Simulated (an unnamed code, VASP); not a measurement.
# Cross-check of P2O5 (phosphate glass) between VASP and the unnamed code, part 3 of 3

Aim: how closely do two programs agree when they are given the same cell, functional and k mesh? Of the first pair: The structure shown is the start of the unnamed-code relaxation below; VASP solves that cell, so the two are compared at the walk's first step.

VASP 6.6.1 and the unnamed code.

So far. Step 3 (VASP: single point, PBE, start cell, pair 1): The run ends at a pressure of 2.91 GPa, with forces up to 3.8 eV/Å.

### 6. VASP: single point, PBE, relaxed cell, pair 2

Level of this step: PBE; plane waves and PAW (P, O) (VASP).

The same cell, functional, mesh and smearing now go to VASP, with its own data sets.

Input file INCAR:

```
SYSTEM = P2O5
PREC = Accurate
ENCUT = 600
EDIFF = 1E-06
NELM = 120
ISMEAR = -1
SIGMA = 0.05
LREAL = .FALSE.
ALGO = Normal
GGA = PE
NBANDS = 100
LORBIT = 11
LWAVE = .FALSE.
LCHARG = .FALSE.
ISIF = 2
LASPH = .TRUE.
GGA_COMPAT = .FALSE.
EFERMI = MIDGAP
KPAR = 4
```

Input file POSCAR:

```
P2O5
1.0
    7.3618370969     -0.7582810524      0.3151744799
   -0.7582810524      7.6454744982     -0.7084156894
    0.3151744799     -0.7084156894      7.6440784404
P O
8 20
Direct
    0.4513839440      0.8257038457      0.8210343003
    0.1856445248      0.5900801922      0.2425434995
    0.3137977950      0.9655064456      0.1870228000
    0.7762117686      0.5202374404      0.3080895675
    0.7997666975      0.6845094498      0.6926057050
    0.2532492623      0.4429844598      0.8475466075
    0.6131283965      0.3252714931      0.8004178459
    0.6347409868      0.1612880335      0.4199378104
    0.1285883089      0.3184728461      0.7265496548
    0.6728482368      0.3150159347      0.2969236818
    0.7471694797      0.5144174927      0.7902531132
    0.7436797078      0.6047778266      0.1628618502
    0.7883124729      0.0745262623      0.4345731982
    0.2230500402      0.0987234177      0.1391904792
    0.3410632394      0.5498013377      0.3198448796
    0.6961992133      0.2093527290      0.8847701303
    0.4539332544      0.0304786891      0.3423496556
    0.4279741063      0.3763664099      0.9041501122
    0.1758080263      0.7998260569      0.2573633345
    0.4394592393      0.8615427579      0.0350185836
    0.5483085982      0.2651210809      0.5997402334
    0.3869589527      0.9478078370      0.7289314380
    0.1575487266      0.5154328148      0.0349211296
    0.6659011923      0.8153802804      0.7874123557
    0.9950709301      0.7642776298      0.6932145193
    0.9887953402      0.5106473471      0.3301398044
    0.3489301356      0.6214082248      0.7697120187
    0.7115364239      0.6127346645      0.5019446915
```

Input file KPOINTS:

```
Automatic mesh
0
Gamma
2 2 2
0 0 0
```

PAW data sets: P and O (PBE family, release 64).

Started as:

```bash
$ mpirun -np 4 vasp_std
```

The log of the run:

```text
[banner, memory and clock lines left out]
running    4 mpi-ranks, on    1 nodes
[...]
[... a notice as in an earlier step ...]

 LDA part: xc-table for (Slater+PW92), standard interpolation
 POSCAR, INCAR and KPOINTS ok, starting setup
[...]
entering main loop
       N       E                     dE             d eps       ncg     rms          rms(c)
DAV:   1     0.127680040671E+04    0.12768E+04   -0.90628E+04  1608   0.165E+03
DAV:   2    -0.120615880771E+03   -0.13974E+04   -0.13621E+04  1968   0.364E+02
DAV:   3    -0.223342923964E+03   -0.10273E+03   -0.10210E+03  1912   0.107E+02
DAV:   4    -0.225257813426E+03   -0.19149E+01   -0.19063E+01  2008   0.151E+01
[...]
DAV:  15    -0.196215760374E+03    0.38401E-05   -0.11409E-05  1920   0.148E-02    0.595E-03
DAV:  16    -0.196215758605E+03    0.17688E-05   -0.22845E-06  1392   0.832E-03    0.325E-03
DAV:  17    -0.196215758485E+03    0.12005E-06   -0.10557E-06  1184   0.436E-03
   1 F= -.19621576E+03 E0= -.19621576E+03  d E =-.246934E-21
```

OUTCAR, selected parts (step 6):

```text
  Total       -2.3490006     -2.2105532     -2.2594771     -0.3551279     -0.2865519      0.2377756
  in kB       -8.9239024     -8.3979378     -8.5838010     -1.3491383     -1.0886165      0.9033144
  external PRESSURE =      -8.6352137 kB  Pullay stress =       0.0000000 kB

 POSITION                                       TOTAL-FORCE (eV/Angst)
 -----------------------------------------------------------------------------------
      2.95567      5.38899      5.83337         0.043748      0.007832     -0.028197
      0.99568      4.19885      1.49451        -0.030276     -0.029162      0.020734
      1.63695      7.01132      0.84454         0.023085     -0.006395      0.080187
      5.41696      3.17062      2.23116        -0.039170     -0.005384     -0.028106
      5.58699      4.13630      5.06148        -0.008654      0.033672      0.045078
      1.79560      2.59438      6.24471        -0.030808      0.010591      0.005838
      4.51938      1.45490      6.08127        -0.002701      0.030029      0.048805
      4.68291      0.45432      3.29583        -0.081894     -0.047555     -0.015821
      0.93414      1.82267      5.36872         0.037175      0.029391      0.031305
      4.80811      1.68789      2.25861         0.034124      0.035415      0.085771
      5.35953      2.80657      5.91182        -0.084109     -0.005535     -0.096527
      5.06759      3.94452      1.05088         0.021134     -0.043598      0.063498
      5.88388     -0.33583      3.51757        -0.057219      0.039649     -0.010664
      1.61107      0.48705      1.06435         0.039655     -0.051191      0.021592
[...]
-----------------------------------------------------------------------------------
    total drift:                               -0.000679     -0.000680      0.000528

  FREE ENERGIE OF THE ION-ELECTRON SYSTEM (eV)
  ---------------------------------------------------
  free  energy   TOTEN  =      -196.2157584851 eV

  energy  without entropy=     -196.2157584851  energy(sigma->0) =     -196.21575849

[... 1 part as in an earlier step ...]

[... 2 further parts left out ...]
[key lines of the parts left out:]
E-fermi :   1.7093
```

The run ends at a pressure of -0.86 GPa, with forces up to 0.13 eV/Å.

### 7. Differences

What differs besides the data sets and the points named for the pairs above, as far as they apply: the cutoff is 420 eV in the unnamed code and 600 eV in VASP; the unnamed code's pressure holds a Pulay correction, VASP's none. Total energies have different zeros and are not compared.

Compared:

```
              quantity  unnamed  VASP  difference
        pressure (GPa)    0.03  -0.86       +0.90
gap on the k mesh (eV)   4.983  4.927      +0.056
```

Forces on 7 of the 28 atoms, those with the largest forces and the largest differences (eV/Å; atoms numbered as in POSCAR):

```csv
atom,"unnamed code x, y, z","VASP x, y, z"
O11,"-0.004, -0.005, -0.018","-0.084, -0.006, -0.097"
O17,"-0.003, 0.010, -0.009","0.021, 0.068, -0.078"
O18,"0.000, 0.013, -0.017","0.006, 0.045, -0.117"
O21,"0.019, 0.001, 0.017","0.101, -0.018, 0.031"
O23,"0.007, -0.001, 0.018","0.098, -0.001, 0.030"
O24,"0.000, -0.015, 0.012","-0.053, -0.113, -0.026"
O27,"-0.015, -0.005, 0.005","0.007, 0.004, 0.114"
```

The forces differ by 46 meV/Å r.m.s., where the r.m.s. force is 0.009 eV/Å in the unnamed code and 0.051 eV/Å in VASP: the atoms lie near their places of rest in the unnamed code, so a percentage would say little (all taken over all components). A gap on the mesh is an upper bound, since the band edges may lie between its points.

### 8. Summary of results

```
r.m.s. force difference (single point, PBE, start cell, pair 1)           : 4.9 % of the r.m.s. force
r.m.s. force difference (single point, PBE, relaxed cell, pair 2)         : 46 meV/Å
difference in pressure (single point, PBE, relaxed cell, pair 2)          : 0.90 GPa
difference in gap on the k mesh (single point, PBE, relaxed cell, pair 2) : 0.056 eV
```

What this shows: The r.m.s. force difference is 46 meV/Å (single point, PBE, relaxed cell, pair 2), beyond the 12 meV/Å picked in this series as the mark of a large difference. What causes the difference of the single point, PBE, start cell, pair 1 pair stays open here. What causes the difference of the single point, PBE, relaxed cell, pair 2 pair stays open here. How closely two codes agree says nothing of how well the functional describes the real material.

[Lines on the potential files, build, host, timing and source positions are cut from VASP's logs without a mark.]

[Logs are printed without paths, hosts, clocks, repeated set-up lines and the standing remarks that a program may print on its own settings, such as how far it seeks lower states.]

[Hosts, paths, dates, database ids (printed as entryN), source tags and the programs' standing remarks are cut or masked in the printed files.]

[VASP runs that did not converge can be left out without a line of their own.]
